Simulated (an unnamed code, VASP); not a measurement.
## Cross-check of CsSbSe3 between VASP and the unnamed code

Wanted: the spread between two codes on one cell, functional and k mesh. The cell is generated by rule, not measured, and may not be a known phase. The cell is taken from a series of runs on this material, whose earlier steps may have relaxed, scaled, displaced or heated it; both programs get it as it stands.

Calculated with the unnamed code; plane waves, with VASP 6.6.1 beside it; PBEsol.

The structure was built from a prototype and need not be the compound's stable phase.

### 1. Set-up

The structure is tetragonal, space group P4mm (No. 99). The conventional cell has a = 5.054 Å, b = 5.054 Å, c = 6.160 Å, α = 90.00°, β = 90.00°, γ = 90.00°. Cs has 12 Se at 3.58 to 4.15 Å nearest. Sb has 5 Se at 2.45 to 2.71 Å nearest. Se has 2 Sb at 2.71 Å and 4 Cs at 3.82 to 4.15 Å nearest. Nearest to Se lie 1 Sb at 2.45 Å and 4 Cs at 3.58 Å. Farther neighbours and most contacts between anions are not listed.

### 2. VASP: zone-centre phonons, PBEsol

Second derivatives magnify differences that forces hide, and they need a tight electronic threshold.

Lines of VASP's logs that name or quote its potential files are left out.

INCAR reads:

```
SYSTEM = CsSbSe3
PREC = Accurate
ENCUT = 500
EDIFF = 1E-08
NELM = 120
ISMEAR = 1
SIGMA = 0.2
LREAL = .FALSE.
ALGO = Normal
GGA = PS
NBANDS = 22
LORBIT = 11
LWAVE = .FALSE.
LCHARG = .FALSE.
ISIF = 2
IBRION = 8
LASPH = .TRUE.
GGA_COMPAT = .FALSE.
KPAR = 2
```

POSCAR reads:

```
CsSbSe3
1.0
    5.0537259900      0.0000000000      0.0000000000
    0.0000000000      5.0537259900      0.0000000000
    0.0000000000      0.0000000000      6.1602871211
Cs Sb Se
1 1 3
Direct
    0.0000000000      0.0000000000      0.9808092559
    0.5000000000      0.5000000000      0.6042443134
    0.5000000000      0.0000000000      0.4454359861
    0.5000000000      0.5000000000      0.0021066458
    0.0000000000      0.5000000000      0.4454359861
```

KPOINTS reads:

```
Automatic mesh
0
Gamma
8 8 6
0 0 0
```

PAW data sets: Cs_sv, Sb and Se (PBE family, release 64).

Command:

```bash
$ mpirun -np 2 vasp_std
```

Numbers of over 12 decimals in the logs are rounded to 6 here.

Output:

```text
[banner, memory and clock lines left out]
running    2 mpi-ranks, on    1 nodes
 distrk:  each k-point on    1 cores,    2 groups
 distr:  one band on    1 cores,    1 groups

 POSCAR found type information on POSCAR CsSbSe
 POSCAR found :  3 types and       5 ions
|                                                                             |
|               ----> ADVICE to this user running VASP <----                  |
|                                                                             |
|     You enforced a specific xc type in the INCAR file but a different       |
|     [... a line on the potential file left out ...]
|     I HOPE YOU KNOW WHAT YOU ARE DOING!                                     |
|                                                                             |

 LDA part: xc-table for (Slater+PW92), standard interpolation
 POSCAR, INCAR and KPOINTS ok, starting setup
 FFT: planning ... GRIDC
 FFT: planning ... GRID_SOFT
 FFT: planning ... GRID
 WAVECAR not read
 entering main loop
       N       E                     dE             d eps       ncg     rms          rms(c)
DAV:   1     0.185917539785E+03    0.18592E+03   -0.12265E+04  2640   0.118E+03
DAV:   2    -0.275131222418E+01   -0.18867E+03   -0.18149E+03  3578   0.192E+02
DAV:   3    -0.195543521619E+02   -0.16803E+02   -0.16575E+02  3288   0.660E+01
DAV:   4    -0.198021537467E+02   -0.24780E+00   -0.24736E+00  3190   0.923E+00
DAV:   5    -0.198055641702E+02   -0.34104E-02   -0.34093E-02  3334   0.108E+00    0.591E+00
DAV:   6    -0.191048411786E+02    0.70072E+00   -0.94632E-01  3150   0.510E+00    0.377E+00
DAV:   7    -0.190654415189E+02    0.39400E-01   -0.39213E-01  3312   0.281E+00    0.140E+00
DAV:   8    -0.190598286916E+02    0.56128E-02   -0.34332E-02  3168   0.956E-01    0.612E-01
DAV:   9    -0.190587358410E+02    0.10929E-02   -0.70520E-03  3324   0.443E-01    0.987E-02
DAV:  10    -0.190587920689E+02   -0.56228E-04   -0.35143E-04  3170   0.102E-01    0.593E-02
DAV:  11    -0.190588260842E+02   -0.34015E-04   -0.97709E-05  3234   0.564E-02    0.111E-02
DAV:  12    -0.190588315749E+02   -0.54906E-05   -0.13615E-05  3234   0.206E-02    0.882E-03
DAV:  13    -0.190588326533E+02   -0.10784E-05   -0.42893E-06  3272   0.113E-02    0.196E-03
DAV:  14    -0.190588327077E+02   -0.54466E-07   -0.65439E-07  3174   0.467E-03    0.106E-03
DAV:  15    -0.190588327021E+02    0.56791E-08   -0.17532E-07  3192   0.227E-03    0.343E-04
DAV:  16    -0.190588327003E+02    0.17692E-08   -0.73049E-09  2262   0.509E-04
   1 F= -.19058833E+02 E0= -.19053503E+02  d E =-.159893E-01
 Linear response reoptimize wavefunctions to high precision
DAV:   1    -0.190588327081E+02   -0.77864E-08   -0.26434E-09  2256   0.285E-04
DAV:   2    -0.190588327081E+02   -0.11823E-10   -0.36112E-10  1950   0.102E-04
 Linear response DOF=           9
 Linear response progress:
  Degree of freedom:   1/  9
       N       E                     dE             d eps       ncg     rms          rms(c)
RMM:   1    -0.189237943447E+00   -0.18924E+00    0.11395E-01 11972   0.133E+00
RMM:   2    -0.191207517257E+00   -0.19696E-02   -0.34474E-03  8970   0.249E-01    0.179E-02
RMM:   3    -0.191302003689E+00   -0.94486E-04   -0.80860E-05  9535   0.401E-02    0.767E-03
RMM:   4    -0.191290807938E+00    0.11196E-04   -0.14549E-05  9895   0.156E-02    0.247E-03
RMM:   5    -0.191277439643E+00    0.13368E-04   -0.51322E-07  9994   0.347E-03    0.731E-04
RMM:   6    -0.191270503501E+00    0.69361E-05   -0.17763E-08 10190   0.888E-04    0.271E-04
RMM:   7    -0.191266724294E+00    0.37792E-05   -0.22533E-10  9983   0.335E-04    0.614E-05
RMM:   8    -0.191266169865E+00    0.55443E-06    0.11562E-09  9934   0.122E-04    0.217E-05
RMM:   9    -0.191266103326E+00    0.66539E-07    0.32686E-09 10269   0.437E-05    0.524E-06
RMM:  10    -0.191266111461E+00   -0.81348E-08   -0.23269E-09 10148   0.233E-05    0.381E-06
 first order change of Fermi-energy   0.48616E-04
 force on displaced ion       1 direction 1 :  -2.006   0.000   0.000
 Linear response progress:
  Degree of freedom:   2/  9
       N       E                     dE             d eps       ncg     rms          rms(c)
RMM:   1    -0.197424047675E+00   -0.19742E+00    0.11038E-01  5421   0.131E+00
RMM:   2    -0.199338392365E+00   -0.19143E-02   -0.35030E-03  4077   0.243E-01    0.248E-02
RMM:   3    -0.199505432053E+00   -0.16704E-03   -0.13647E-04  4326   0.479E-02    0.887E-03
RMM:   4    -0.199554056343E+00   -0.48624E-04   -0.18082E-05  4561   0.166E-02    0.365E-03
RMM:   5    -0.199567068940E+00   -0.13013E-04   -0.17814E-06  4628   0.544E-03    0.154E-03
RMM:   6    -0.199564201808E+00    0.28671E-05   -0.14766E-07  4648   0.176E-03    0.782E-04
RMM:   7    -0.199557916158E+00    0.62856E-05   -0.16485E-08  4614   0.692E-04    0.253E-04
RMM:   8    -0.199555385532E+00    0.25306E-05   -0.36030E-09  4631   0.246E-04    0.503E-05
RMM:   9    -0.199555151178E+00    0.23435E-06   -0.33330E-09  4622   0.877E-05    0.167E-05
RMM:  10    -0.199555149520E+00    0.16580E-08   -0.32631E-09  4744   0.407E-05    0.515E-06
 first order change of Fermi-energy  -0.85738E-01
 force on displaced ion       1 direction 3 :   0.000  -0.000  -0.754
 Linear response progress:
  Degree of freedom:   3/  9
       N       E                     dE             d eps       ncg     rms          rms(c)
[...]
RMM:   1    -0.884874858434E-01   -0.88487E-01    0.50171E-02 11499   0.115E+00
RMM:   2    -0.877228724397E-01    0.76461E-03   -0.28824E-03  9038   0.196E-01    0.363E-02
RMM:   3    -0.878644958797E-01   -0.14162E-03   -0.13671E-04  9555   0.331E-02    0.214E-02
RMM:   4    -0.880429776593E-01   -0.17848E-03   -0.29596E-05  9658   0.208E-02    0.492E-03
RMM:   5    -0.880344633855E-01    0.85143E-05   -0.15133E-06  9895   0.434E-03    0.206E-03
RMM:   6    -0.880388370457E-01   -0.43737E-05   -0.15025E-07  9993   0.153E-03    0.680E-04
RMM:   7    -0.880385263194E-01    0.31073E-06   -0.41655E-08  9860   0.541E-04    0.171E-04
RMM:   8    -0.880387180890E-01   -0.19177E-06   -0.71134E-09 10015   0.208E-04    0.570E-05
RMM:   9    -0.880388407831E-01   -0.12269E-06   -0.14347E-08  9768   0.126E-04    0.264E-05
RMM:  10    -0.880388283189E-01    0.12464E-07    0.28293E-08 10507   0.266E-05    0.121E-05
RMM:  11    -0.880388374027E-01   -0.90839E-08    0.15863E-08 10129   0.219E-05    0.120E-06
 first order change of Fermi-energy  -0.12725E-02
 force on displaced ion       3 direction 1 :   0.300   0.000   0.000
 Linear response progress:
  Degree of freedom:   6/  9
       N       E                     dE             d eps       ncg     rms          rms(c)
RMM:   1    -0.880254896874E-01   -0.88025E-01    0.82297E-02 12095   0.121E+00
RMM:   2    -0.870480409056E-01    0.97745E-03   -0.28360E-03  8971   0.228E-01    0.100E-01
RMM:   3    -0.873278902325E-01   -0.27985E-03   -0.23888E-04  9214   0.540E-02    0.538E-02
RMM:   4    -0.876256659539E-01   -0.29778E-03   -0.94238E-05  9520   0.334E-02    0.118E-02
RMM:   5    -0.876237137789E-01    0.19522E-05   -0.45161E-06  9808   0.921E-03    0.195E-03
RMM:   6    -0.876269575817E-01   -0.32438E-05   -0.42544E-07  9993   0.142E-03    0.103E-03
RMM:   7    -0.876285984521E-01   -0.16409E-05   -0.19208E-07  9973   0.853E-04    0.160E-04
RMM:   8    -0.876287142513E-01   -0.11580E-06   -0.42768E-08 10122   0.120E-04    0.772E-05
RMM:   9    -0.876290118357E-01   -0.29758E-06    0.28990E-09 10095   0.102E-04    0.138E-05
RMM:  10    -0.876290022116E-01    0.96241E-08   -0.98333E-09 10379   0.218E-05    0.701E-06
 first order change of Fermi-energy  -0.29145E-03
 force on displaced ion       3 direction 2 :   0.000  -2.625   0.000
 Linear response progress:
  Degree of freedom:   7/  9
       N       E                     dE             d eps       ncg     rms          rms(c)
RMM:   1    -0.921820568328E-01   -0.92182E-01    0.58551E-02  8925   0.117E+00
RMM:   2    -0.910661406557E-01    0.11159E-02   -0.23496E-03  6808   0.200E-01    0.590E-02
RMM:   3    -0.910527793868E-01    0.13361E-04   -0.14663E-04  7318   0.440E-02    0.324E-02
RMM:   4    -0.910778133521E-01   -0.25034E-04   -0.12406E-05  7626   0.158E-02    0.166E-02
RMM:   5    -0.911319064951E-01   -0.54093E-04   -0.82213E-06  7413   0.132E-02    0.358E-03
RMM:   6    -0.911394261099E-01   -0.75196E-05   -0.19458E-07  7729   0.223E-03    0.152E-03
RMM:   7    -0.911427137192E-01   -0.32876E-05   -0.25761E-08  7672   0.113E-03    0.330E-04
RMM:   8    -0.911420108482E-01    0.70287E-06    0.23576E-08  7651   0.343E-04    0.114E-04
RMM:   9    -0.911416728649E-01    0.33798E-06    0.23475E-08  7842   0.138E-04    0.416E-05
RMM:  10    -0.911416152580E-01    0.57607E-07    0.15430E-08  7461   0.608E-05    0.140E-05
RMM:  11    -0.911416496431E-01   -0.34385E-07   -0.19055E-08  7848   0.280E-05    0.455E-06
RMM:  12    -0.911416639360E-01   -0.14293E-07    0.82095E-09  7803   0.132E-05    0.151E-06
RMM:  13    -0.911416646854E-01   -0.74938E-09    0.18099E-08  6095   0.838E-06    0.508E-07
 first order change of Fermi-energy  -0.57423E+00
 force on displaced ion       3 direction 3 :   0.000   0.000  -2.889
 Linear response progress:
  Degree of freedom:   8/  9
       N       E                     dE             d eps       ncg     rms          rms(c)
RMM:   1    -0.903027733119E-01   -0.90303E-01    0.55804E-02 11463   0.116E+00
RMM:   2    -0.894233660652E-01    0.87941E-03   -0.35494E-03  9103   0.206E-01    0.546E-02
RMM:   3    -0.895518176715E-01   -0.12845E-03   -0.20558E-04  9667   0.438E-02    0.330E-02
RMM:   4    -0.898114731586E-01   -0.25966E-03   -0.71806E-05  9673   0.355E-02    0.696E-03
RMM:   5    -0.897843866364E-01    0.27087E-04   -0.27189E-06  9969   0.615E-03    0.340E-03
RMM:   6    -0.897966674435E-01   -0.12281E-04   -0.27310E-07 10017   0.252E-03    0.806E-04
RMM:   7    -0.898001198379E-01   -0.34524E-05   -0.19013E-08  9447   0.774E-04    0.270E-04
RMM:   8    -0.898003383781E-01   -0.21854E-06   -0.51149E-09 10090   0.274E-04    0.597E-05
RMM:   9    -0.898001430553E-01    0.19532E-06    0.18985E-08  9914   0.118E-04    0.194E-05
RMM:  10    -0.898002257405E-01   -0.82685E-07    0.48130E-09 10189   0.320E-05    0.939E-06
RMM:  11    -0.898002280742E-01   -0.23337E-08    0.59637E-08 10217   0.206E-05    0.155E-06
 first order change of Fermi-energy   0.19969E-03
 force on displaced ion       4 direction 1 :  -1.885   0.000   0.001
 Linear response progress:
  Degree of freedom:   9/  9
       N       E                     dE             d eps       ncg     rms          rms(c)
RMM:   1    -0.927109463232E-01   -0.92711E-01    0.68865E-02  5388   0.122E+00
RMM:   2    -0.903801275601E-01    0.23308E-02   -0.26154E-03  4191   0.225E-01    0.123E-01
RMM:   3    -0.906857339106E-01   -0.30561E-03   -0.40279E-04  4109   0.685E-02    0.660E-02
RMM:   4    -0.910118011684E-01   -0.32607E-03   -0.17501E-04  4378   0.426E-02    0.206E-02
RMM:   5    -0.910165252672E-01   -0.47241E-05   -0.77844E-06  4566   0.112E-02    0.512E-03
RMM:   6    -0.910072564693E-01    0.92688E-05   -0.48344E-07  4610   0.276E-03    0.171E-03
RMM:   7    -0.910048265455E-01    0.24299E-05   -0.44027E-08  4613   0.965E-04    0.574E-04
RMM:   8    -0.910063290304E-01   -0.15025E-05   -0.75400E-09  4605   0.411E-04    0.168E-04
RMM:   9    -0.910062713493E-01    0.57681E-07   -0.11929E-09  4503   0.132E-04    0.416E-05
RMM:  10    -0.910063732402E-01   -0.10189E-06   -0.15303E-09  4699   0.582E-05    0.100E-05
RMM:  11    -0.910064275827E-01   -0.54342E-07    0.17138E-09  4682   0.228E-05    0.395E-06
RMM:  12    -0.910064141108E-01    0.13472E-07   -0.33383E-09  4452   0.131E-05    0.110E-06
RMM:  13    -0.910064084641E-01    0.56467E-08   -0.79724E-09  3876   0.100E-05    0.428E-07
 first order change of Fermi-energy   0.11346E-01
 force on displaced ion       4 direction 3 :   0.000   0.000 -10.564
 Linear response finished
```

(Part 1 of 2 ends here.)

[Lines on the potential files, build, host, timing and source positions are cut from VASP's logs without a mark.]

[Logs are printed without paths, hosts, clocks, repeated set-up lines and the standing remarks that a program may print on its own settings, such as how far it seeks lower states.]

[Hosts, paths, dates, database ids (printed as entryN), source tags and the programs' standing remarks are cut or masked in the printed files.]

[VASP runs that did not converge can be left out without a line of their own.]
